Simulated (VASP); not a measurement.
These are LDA (Ceperley-Alder, Perdew-Zunger), VASP's LDA PAW potentials (set 64) (plane waves; VASP) values and carry that method's errors.

A VASP calculation is set up with these files.

INCAR:
```
# general
SYSTEM   = BaO2
PREC     = Accurate
ENCUT    = 520
LREAL    = F   # projection in real space or not
LASPH    = T

# electronic loop
EDIFF    = 1E-8
NELM     = 100   # most electronic steps
ALGO     = Normal   # blocked Davidson
LMAXMIX  = 4   # l cut-off of mixed one-centre charges

# smearing
ISMEAR   = 0   # Gaussian
SIGMA    = 0.01   # width (eV)

# ions
IBRION   = 8
NSW      = 1   # most ionic steps

# output
LWAVE    = F
LCHARG   = F

# other
LEPSILON = T
```

KPOINTS:
```
Automatic mesh
0
Gamma
12 12 12
0 0 0
```

POSCAR:
```
BaO2
4.2848290
 -0.4396060404   0.4396060404   0.7832579951
  0.4396060404  -0.4396060404   0.7832579951
  0.4396060404   0.4396060404  -0.7832579951
Ba O
1 2
Direct
  0.0000000000   0.0000000000   0.0000000000
  0.3907005574   0.3907005574   0.0000000000
  0.6092994426   0.6092994426   0.0000000000
```

POTCAR, in this order: Ba_sv O (LDA.64 set). Program: vasp_std.

What VASP printed:

OUTCAR:
```


 HEAD OF MICROSCOPIC STATIC DIELECTRIC TENSOR (INDEPENDENT PARTICLE, excluding Hartree and local field effects)
 ------------------------------------------------------
           3.812327     0.000000     0.000000
           0.000000     3.812327     0.000000
           0.000000     0.000000     4.437061
 ------------------------------------------------------

 MACROSCOPIC STATIC DIELECTRIC TENSOR (including local field effects in DFT)
 ------------------------------------------------------
           3.598725     0.000000     0.000000
           0.000000     3.598725     0.000000
          -0.000000    -0.000000     3.889103
 ------------------------------------------------------

 PIEZOELECTRIC TENSOR (including local field effects)  for field in x, y, z        (e  Angst)
          XX          YY          ZZ          XY          YZ          ZX
  --------------------------------------------------------------------------------
  x     0.00000     0.00000     0.00000     0.00000     0.00000     0.00000
  y     0.00000     0.00000     0.00000     0.00000     0.00000     0.00000
  z     0.00000     0.00000     0.00000     0.00000     0.00000     0.00000

 PIEZOELECTRIC TENSOR (including local field effects)  for field in x, y, z        (C/m^2)
          XX          YY          ZZ          XY          YZ          ZX
  --------------------------------------------------------------------------------
  x     0.00000     0.00000     0.00000     0.00000     0.00000     0.00000
  y     0.00000     0.00000     0.00000     0.00000     0.00000     0.00000
  z     0.00000     0.00000     0.00000     0.00000     0.00000     0.00000

 BORN EFFECTIVE CHARGES (including local field effects) (in |e|, cummulative output)
 ---------------------------------------------------------------------------------
 ion    1
    1     2.91498    -0.00000     0.00000
    2    -0.00000     2.91498     0.00000
    3     0.00000     0.00000     2.85193
 ion    2
    1    -1.45749    -0.00000     0.00000
    2     0.00000    -1.45749     0.00000
    3     0.00000    -0.00000    -1.42596
 ion    3
    1    -1.45749     0.00000     0.00000
    2     0.00000    -1.45749     0.00000
    3     0.00000    -0.00000    -1.42596

   1 f  =   28.150287 THz   176.873468 2PiTHz  938.992494 cm-1   116.420179 meV

   2 f  =    5.907130 THz    37.115593 2PiTHz  197.040651 cm-1    24.429916 meV

   3 f  =    5.509054 THz    34.614406 2PiTHz  183.762253 cm-1    22.783605 meV

   4 f  =    5.509054 THz    34.614406 2PiTHz  183.762253 cm-1    22.783605 meV

   5 f  =    5.432080 THz    34.130766 2PiTHz  181.194689 cm-1    22.465268 meV

   6 f  =    5.432080 THz    34.130766 2PiTHz  181.194689 cm-1    22.465268 meV

   7 f/i=    0.002245 THz     0.014104 2PiTHz    0.074875 cm-1     0.009283 meV

   8 f/i=    0.005398 THz     0.033917 2PiTHz    0.180059 cm-1     0.022324 meV

   9 f/i=    0.005398 THz     0.033917 2PiTHz    0.180059 cm-1     0.022324 meV

 MACROSCOPIC STATIC DIELECTRIC TENSOR IONIC CONTRIBUTION
 ------------------------------------------------------
          10.040394     0.000000     0.000000
           0.000000    10.040394     0.000000
           0.000000     0.000000     8.331378
 ------------------------------------------------------

 ELASTIC MODULI CONTR FROM IONIC RELAXATION (kBar)
 Direction    XX          YY          ZZ          XY          YZ          ZX
 --------------------------------------------------------------------------------
 XX          -0.1623     -0.1623     13.6572      0.0000      0.0000     -0.0000
 YY          -0.1623     -0.1623     13.6572      0.0000      0.0000     -0.0000
 ZZ          13.6572     13.6572  -1149.5614      0.0000     -0.0000      0.0000
 XY           0.0000      0.0000      0.0000      0.0000      0.0000      0.0000
 YZ           0.0000      0.0000     -0.0000      0.0000    -83.3693      0.0000
 ZX          -0.0000     -0.0000      0.0000      0.0000     -0.0000    -92.0977
 --------------------------------------------------------------------------------

 PIEZOELECTRIC TENSOR IONIC CONTR  for field in x, y, z        (C/m^2)
          XX          YY          ZZ          XY          YZ          ZX
  --------------------------------------------------------------------------------
  x     0.00000     0.00000    -0.00000     0.00000    -0.00000    -0.00000
  y    -0.00000    -0.00000     0.00000     0.00000     0.00000     0.00000
  z    -0.00000    -0.00000     0.00000     0.00000     0.00000     0.00000
```
(Selected blocks of OUTCAR.)

**OUTCAR**
```
 val. band max:        2.3954401316   @ k =   0.5000   0.5000   0.5000

 cond. band min:       4.2672825412   @ k =   0.5000   0.5000   0.5000


 Fermi energy:         2.4461188833

 k-point     1 :       0.0000    0.0000    0.0000
  band No.  band energies     occupation
      1     -23.7812      2.00000
      2     -18.2834      2.00000
      3     -11.6128      2.00000
      4      -8.4428      2.00000
      5      -8.4428      2.00000
      6      -8.4216      2.00000
      7      -4.1629      2.00000
      8      -1.2002      2.00000
      9      -1.2002      2.00000
     10       1.1228      2.00000
     11       1.1228      2.00000
     12       5.4986      0.00000
     13       6.9572      0.00000
     14       7.6243      0.00000
     15       9.7238      0.00000

 k-point     2 :       0.0833    0.0000   -0.0000
  band No.  band energies     occupation
      1     -23.7597      2.00000
      2     -18.3144      2.00000
      3     -11.6265      2.00000
      4      -8.4755      2.00000
      5      -8.4631      2.00000
      6      -8.4288      2.00000
      7      -4.0548      2.00000
      8      -1.3115      2.00000
      9      -1.2916      2.00000
     10       1.1573      2.00000
     11       1.1791      2.00000
     12       5.6402      0.00000
     13       7.1948      0.00000
     14       7.4364      0.00000
     15       9.8723      0.00000

 k-point     3 :       0.1667    0.0000   -0.0000
  band No.  band energies     occupation
      1     -23.6996      2.00000
      2     -18.4006      2.00000
      3     -11.6638      2.00000
      4      -8.6080      2.00000
      5      -8.5208      2.00000
      6      -8.3896      2.00000
      7      -3.7657      2.00000
      8      -1.5940      2.00000
      9      -1.5324      2.00000
     10       1.2621      2.00000
     11       1.3353      2.00000
     12       6.0373      0.00000
     13       6.9695      0.00000
     14       7.8980      0.00000
     15       9.3592      0.00000
...
```

The dielectric response may not be converged in the k-mesh; for small gaps it tends to come out too large. Unless said otherwise, spin-orbit coupling is left out, though it shifts the bands of the heavy elements here.

The structure comes from a computed database's BaO2 entry (I4/mmm); how it stands against other phases isn't given here. It was relaxed first, which changed the volume by -6 %.
